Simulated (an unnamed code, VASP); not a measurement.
# AlGaP2: VASP beside the unnamed code

Aim: how closely do two programs agree when they are given the same cell, functional and k mesh? Of the first pair: The structure shown is the start of the unnamed-code relaxation below; VASP solves that cell, so the two are compared at the walk's first step.

Calculated with the unnamed code; plane waves, with VASP 6.6.1 beside it; PBE.

**1. The starting structure**

The cell holds 16 atoms: 4 Al, 8 P and 4 Ga. Its edges and angles: a = 3.854 Å, b = 3.854 Å, c = 21.804 Å, α = 90.0°, β = 90.0°, γ = 90.0°. It derives from AlP and GaP. As first built, before any earlier steps moved the atoms or strained the cell (in the runner's words): kind superlattice; a AlP; b GaP; planes_each 8; in_plane_lattice_ang 5.4505. The structure's axis is c.

**2. The unnamed code: relaxation, PBE**

The unnamed code runs on its default PAW (the set named soft_2) files.

The two programs are compared at the cell with which this relaxation starts, whose forces are those of its first step.

Contents of input.yaml:

```yaml
crystal:
  lattice:
    - [3.8540855109, 0.0, 0.0]
    - [0.0, 3.8540855109, 0.0]
    - [0.0, 0.0, 21.8041]
  atoms:
    - { symbol: Al, position: [0.0, 0.0, 0.0] }
    - { symbol: P, position: [0.5, 0.0, 0.0625060195] }
    - { symbol: Al, position: [0.5, 0.5, 0.125012039] }
    - { symbol: P, position: [0.0, 0.5, 0.1875180585] }
    - { symbol: Al, position: [0.0, 0.0, 0.250024078] }
    - { symbol: P, position: [0.5, 0.0, 0.3125300976] }
    - { symbol: Al, position: [0.5, 0.5, 0.3750361171] }
    - { symbol: P, position: [0.0, 0.5, 0.4375421366] }
    - { symbol: Ga, position: [0.0, 0.0, 0.5000481561] }
    - { symbol: P, position: [0.5, 0.0, 0.5625421366] }
    - { symbol: Ga, position: [0.5, 0.5, 0.6250361171] }
    - { symbol: P, position: [0.0, 0.5, 0.6875300976] }
    - { symbol: Ga, position: [0.0, 0.0, 0.750024078] }
    - { symbol: P, position: [0.5, 0.0, 0.8125180585] }
    - { symbol: Ga, position: [0.5, 0.5, 0.875012039] }
    - { symbol: P, position: [0.0, 0.5, 0.9375060195] }
kpoints:
  mp_grid: { grid: [6, 6, 2] }
scf:
  occupations: { method: fermi_dirac, width: 0.02 }
  n_extra_bands: 16
hamiltonian:
  xc: pbe
  pseudopotentials: { kind: paw }
output:
  forces: true
relax:
  f_tol: 0.03
  max_steps: 40
  cell: { fix: [a, b, angles] }
```

Run with:

```
dft run input.yaml --threads 8 --pin off --max-ram 12288MiB --backend cpu --events-out ev --progress --plain --runs-dir out
```

Numbers of over 12 decimals in the logs are rounded to 6 here.

The program printed:

```text
Warning: the atoms were moved onto the symmetric positions of the space group found under crystal.symmetry.tolerance 1.0e-5 (fractional; no operation is sought that the atoms, as they stand in a round, miss by more than twice it, and no atom is moved by as much as it), and the run uses the moved positions. Before a round's move an operation carried an atom to 2.63e-4 Å from where it should land, the largest such dist [...]
scf.n_extra_bands = 16 over 52 filled bands (N_el = 104.0): the run solves 68 bands
Engine: dft, x86_64-unknown-linux-gnu
Pseudopotentials: kind: paw
Pseudopotential: Al, paw, valence charge 3, recommended cutoff 420 eV (normal), Al.paw
Pseudopotential: P, paw, valence charge 5, recommended cutoff 420 eV (normal), P.paw
Pseudopotential: Ga, paw, valence charge 13, recommended cutoff 420 eV (normal), Ga.paw
Functional definition: PBE
  parameter kappa = 0.804
  parameter beta = 0.066725
  exchange = pbe_x(kappa = kappa, mu = beta*pi^2/3)
  correlation = pbe_c(beta = beta)
Crystal: 16 atoms, lattice volume = 323.878 Å³
Basis set: ecut = 420 eV, 6345 PW (Γ), exchange–correlation on 54×54×300 points (8 copies of the dense FFT grid, shifted against one another)
Bands: 68, of which v1, the nominal top of the filled ones, is band 52 counted from 1 (51 counted from 0)
Symmetry: 8 space group operations
Space group: P-4m2 (ITA 115), of the structure as read, at distance tolerance 6.9e-5 Å
k-points: 20 of 72
Non-local potential: Al, projectors of the file, l = 0: 2, l = 1: 2, l = 2: 1
Non-local potential: P, projectors of the file, l = 0: 2, l = 1: 2, l = 2: 2
Non-local potential: Ga, projectors of the file, l = 0: 2, l = 1: 2, l = 2: 3, l = 3: 1
PAW form: soft (Blöchl's): semilocal exchange-correlation on the pseudo side does not see the compensation charge
PAW one-centre angular grid: Al, 110 points (default); XC on 64 Gauss nodes
PAW one-centre angular grid: P, 110 points (default); XC on 64 Gauss nodes
PAW one-centre angular grid: Ga, 590 points (default); XC on 64 Gauss nodes
Initial density: superposition of atomic densities (neutral atoms: chi_scale 0, normalization atom), corrected by the library's trained network
Initial wavefunctions: pseudopotential atomic-orbital guess
Functional: x = pbe(κ = 0.804, μ = 0.219515), c = pbe(β = 0.066725)
SCF iter   1: F=—  HF=-23335.898878 eV  |F-HF|=—  |Δ(HF+E_count)|=         —  Δρ=1.34e-3  dr2=1.03e-2  ethr=1.77e-3  ⟨swp⟩=9.2  Hψ=6693  notcnv=0  defer=18
preconditioner: auto → Resta (q_TF=auto, 2.258 Å⁻¹)  ε∞=4.0  [insulator: Δε(μ)=1.395 eV  Ē_g=12.249 eV  σ=0.020 eV  W_gap=1.00  n_scr=58 (ndim 8)  ℏωp=21.0 eV  f_vac=0.000  D(μ)=0.00/eV (n_scr^D=0)  ε∞_Penn≈4.0]
SCF iter   2: F=—  HF=-23335.889618 eV  |F-HF|=—  |Δ(HF+E_count)|=   9.26e-3  Δρ=9.25e-4  dr2=2.84e-3  ethr=9.87e-6  ⟨swp⟩=3.0  Hψ=2994  notcnv=0  defer=166
SCF iter   3: F=—  HF=-23335.889420 eV  |F-HF|=—  |Δ(HF+E_count)|=   1.98e-4  Δρ=3.54e-4  dr2=6.63e-4  ethr=2.73e-6  ⟨swp⟩=2.5  Hψ=2148  notcnv=0  defer=166
SCF iter   4: F=—  HF=-23335.889507 eV  |F-HF|=—  |Δ(HF+E_count)|=   8.73e-5  Δρ=1.26e-4  dr2=6.85e-5  ethr=6.37e-7  ⟨swp⟩=2.9  Hψ=2170  notcnv=0  defer=166
SCF iter   5: F=—  HF=-23335.889390 eV  |F-HF|=—  |Δ(HF+E_count)|=   1.18e-4  Δρ=4.80e-5  dr2=7.24e-6  ethr=6.59e-8  ⟨swp⟩=2.0  Hψ=2182  notcnv=0  defer=166
SCF iter   6: F=—  HF=-23335.889402 eV  |F-HF|=—  |Δ(HF+E_count)|=   1.18e-5  Δρ=9.42e-6  dr2=4.54e-7  ethr=6.96e-9  ⟨swp⟩=2.0  Hψ=2210  notcnv=0  defer=166
SCF iter   7: F=—  HF=-23335.889402 eV  |F-HF|=—  |Δ(HF+E_count)|=   3.73e-7  Δρ=4.71e-6  dr2=4.81e-8  ethr=9.62e-11  ⟨swp⟩=5.1  Hψ=4921  notcnv=0
[...]
SCF iter   3: F=—  HF=-23335.936546 eV  |F-HF|=—  |Δ(HF+E_count)|=   6.94e-5  Δρ=1.11e-4  dr2=4.01e-5  ethr=2.00e-6  ⟨swp⟩=2.2  Hψ=1974  notcnv=0
SCF iter   4: F=—  HF=-23335.936417 eV  |F-HF|=—  |Δ(HF+E_count)|=   1.29e-4  Δρ=7.35e-5  dr2=1.30e-5  ethr=3.85e-8  ⟨swp⟩=2.0  Hψ=2467  notcnv=0
iter 5 did not close the SCF: its close was put off for the readings that it lacked (scf_convergence_deferred on its scf_iter line)
SCF iter   5: F=-23335.936410 eV  HF=-23335.936408 eV  |F-HF|=1.81e-6  |Δ(HF+E_count)|=   8.83e-6  Δρ=1.91e-5  dr2=1.24e-6  ethr=1.25e-8  ⟨swp⟩=2.0  Hψ=2420  notcnv=0
SCF iter   6: F=-23335.936411 eV  HF=-23335.936411 eV  |F-HF|=8.17e-8  |Δ(HF+E_count)|=   2.19e-6  Δρ=4.40e-6  dr2=6.08e-8  ethr=1.19e-9  ⟨swp⟩=3.1  Hψ=4886  notcnv=0
SCF 2 converged in 6 iterations: F = -23335.936411 eV  dr2 = 6.08e-8
relax step   2: F+E_penalty+E_count = -23335.93641068 eV  Δ(F+E_penalty+E_count) = -4.701e-2 eV  max|allowed force component| = 9.141e-3 eV/Å  Δτ_max = 0.0033 Å  P = +1.130 GPa  Ω = 329.471 Å³  energy of the carried Pulay correction = -1.273e-3 eV  fix = [a, b, alpha, beta, gamma]  reactions: a +1.589, b +1.589 GPa  (6 SCF iters, dr2 threshold 1.60e-6 eV, accepted)
[...]
relax step   3: F+E_penalty+E_count = -23335.93665407 eV  Δ(F+E_penalty+E_count) = -2.434e-4 eV  max|allowed force component| = 1.167e-3 eV/Å  Δτ_max = 0.0006 Å  P = +0.997 GPa  Ω = 329.984 Å³  energy of the carried Pulay correction = -1.389e-3 eV  fix = [a, b, alpha, beta, gamma]  reactions: a +1.494, b +1.494 GPa  (6 SCF iters, dr2 threshold 1.14e-7 eV, accepted)
[...]
relax step   4: F+E_penalty+E_count = -23335.93822322 eV  Δ(F+E_penalty+E_count) = -1.569e-3 eV  max|allowed force component| = 1.142e-3 eV/Å  Δτ_max = 0.0000 Å  P = +1.002 GPa  Ω = 329.984 Å³  fix = [a, b, alpha, beta, gamma]  reactions: a +1.496, b +1.496 GPa  stress off target by 1.47e-2 GPa on what of the cell is left free  SCF on the basis re-selected at this cell (its energy is not comparable with the rows above)  (6 SCF iters)
basis re-selected at this cell: Δ(F+E_penalty+E_count) = -1.569e-3 eV, ΔP = +0.005 GPa vs the last step (what re-selecting the basis moved, of the pressure what is left beyond the Pulay correction that the steps carried, after the strain that the cell walked since its last selection, with what the two solves' SCF thresholds leave and, on support functions, any second-order correction that the steps lacked; it is no m [...]
SCF converged after 6 iterations
Free energy (F): -23335.938223 eV
Harris-Foulkes:  -23335.938223 eV  (|F-HF|=3.13e-10)
Internal energy: -23335.938223 eV  (E = F + TS)
E sigma→0 (E₀):  -23335.938223 eV
Fermi energy:    6.702212 eV
--- Per-component energies (eV) ---
  E_band       = -259.675137
  E_kinetic    = 1117.021376
  E_local      = -18802.954197  (includes V_loc(G=0)·N_el)
  E_nonlocal   = 2013.672938
  E_hartree    = 8984.671650
  E_xc         = -927.586250
  E_vxc        = -834.143351  (∫ρ·V_xc dr)
  E_paw        = -14381.695005  (= ΣΔE_a)
  E_vpaw       = -1722.615777  (= ΣTr[D̂ρ^β])
  E_aug_tail   = -0.000401  (compensation charges beyond the density's cutoff)
  E_ewald      = -1339.068335
  E_smearing   = -0.000000  (= −TS)
  E_closure    = -0.000000  (closes the sum)
  Σ components = -23335.938223   (vs F -23335.938223, Δ=0.00e0)
--- Forces (eV/Å), atoms counted from 1 ---
  atom   1  Al    -0.00000000     0.00000000    -0.00038082
  atom   2  P      0.00000000    -0.00000000     0.00050954
  atom   3  Al    -0.00000000     0.00000000    -0.00063773
  atom   4  P      0.00000000    -0.00000000     0.00000000
  atom   5  Al    -0.00000000     0.00000000     0.00063773
  atom   6  P      0.00000000    -0.00000000    -0.00050954
  atom   7  Al    -0.00000000     0.00000000     0.00038082
  atom   8  P      0.00000000    -0.00000000    -0.00114229
  atom   9  Ga    -0.00000000     0.00000000     0.00101890
  atom  10  P      0.00000000    -0.00000000    -0.00072089
  atom  11  Ga    -0.00000000     0.00000000     0.00058425
  atom  12  P      0.00000000    -0.00000000     0.00000000
  atom  13  Ga    -0.00000000     0.00000000    -0.00058425
  atom  14  P      0.00000000    -0.00000000     0.00072089
  atom  15  Ga    -0.00000000     0.00000000    -0.00101890
  atom  16  P      0.00000000    -0.00000000     0.00114229
  max |Σ_I F_I| component: 1.44e-16 eV/Å
--- Stress (GPa, compression-positive) ---
        1.496147       0.000000      -0.000000
        0.000000       1.496147      -0.000000
       -0.000000      -0.000000       0.014729
  P = ⅓ Tr σ = 1.0023 GPa (10.023 kbar)
--- Relaxed structure (3 steps of the walk, 3 accepted, 1 SCFs on fresh bases) ---
  F+E_penalty+E_count = -23335.93822322 eV   max|allowed force component| = 1.142e-3 eV/Å   (the final SCF, on the basis selected at the relaxed cell)
  cell:  # Å, volume = 329.9839 Å³
    - [3.8540855109, 0, 0]
    - [0, 3.8540855109, 0]
    - [0, 0, 22.215190]
  atoms:
    - { symbol: Al, position: [0, 0, -0.000168729] }
    - { symbol: P, position: [0.500000, 0, 0.062382] }
    - { symbol: Al, position: [0.500000, 0.500000, 0.124954] }
    - { symbol: P, position: [0, 0.500000, 0.187524] }
    - { symbol: Al, position: [0, 0, 0.250095] }
    - { symbol: P, position: [0.500000, 0, 0.312666] }
    - { symbol: Al, position: [0.500000, 0.500000, 0.375217] }
    - { symbol: P, position: [0, 0.500000, 0.437518] }
    - { symbol: Ga, position: [0, 0, 0.500220] }
    - { symbol: P, position: [0.500000, 0, 0.562666] }
    - { symbol: Ga, position: [0.500000, 0.500000, 0.625085] }
    - { symbol: P, position: [0, 0.500000, 0.687524] }
    - { symbol: Ga, position: [0, 0, 0.749963] }
    - { symbol: P, position: [0.500000, 0, 0.812383] }
    - { symbol: Ga, position: [0.500000, 0.500000, 0.874828] }
    - { symbol: P, position: [0, 0.500000, 0.937530] }
```

It took 14 s on 8 threads of AMD EPYC 9B14 (Zen 4), shared host; peak memory 1.3 GiB.

In the SCF lines HF is the Harris–Foulkes energy and dr2 the Hartree energy of the density residual, in eV; the loop may stop once dr2 is under the threshold and the program's other checks hold. Hψ counts applications of the Hamiltonian.

[end of part 1 of 2]

[Lines on the potential files, build, host, timing and source positions are cut from VASP's logs without a mark.]

[Logs are printed without paths, hosts, clocks, repeated set-up lines and the standing remarks that a program may print on its own settings, such as how far it seeks lower states.]

[Hosts, paths, dates, database ids (printed as entryN), source tags and the programs' standing remarks are cut or masked in the printed files.]

[VASP runs that did not converge can be left out without a line of their own.]
